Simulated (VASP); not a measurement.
Li, 3 atoms in the cell. It takes space group P6/mmm (No. 191, hexagonal). Conventional cell: a = 4.319 Å, b = 4.319 Å, c = 2.678 Å, α = 90.00°, β = 90.00°, γ = 120.00°. Around Li (site symmetry 6/mmm) lie 14 Li at 2.68 to 2.83 Å. Li (site symmetry -6m2) is surrounded by 11 Li at 2.49 to 2.83 Å. This isn't the form of Li at room conditions, which is bcc.

- Program: VASP 6.6.1
- Task: relaxation of cell and atoms
- Functional: PBEsol
- Potentials or basis: VASP PAW PBE potentials, release 64 (Li_sv)
- Cutoff: 600 eV
- k mesh: 8 × 8 × 12
- Occupations: fermi-dirac, width 0.05 eV
- Spin: no spin polarisation
- Target pressure: 8 GPa
- Dipole correction: no
- Further INCAR settings: ALGO = Normal; EDIFF = 1e-06; IBRION = 2; EDIFFG = -0.005; NSW = 60; ISIF = 3
- Target pressure: 8 GPa

Potentials or basis: VASP PAW PBE potentials, release 64 (Li_sv).

Launch:

```sh
$ cat potpaw_PBE.64/Li_sv/POTCAR > POTCAR
$ mpirun -np 1 vasp_std > vasp.out
```

Hardware: 1 thread of Intel(R) Xeon(R) 6975P-C (Granite Rapids) (shared host).

Task: Estimate the wall time of this run.

Result: It took 30 s on 1 thread of Intel(R) Xeon(R) 6975P-C (Granite Rapids) (shared host), peak memory 0.17 GiB. Counts: scf iterations 40, k points 70, ion steps 7.
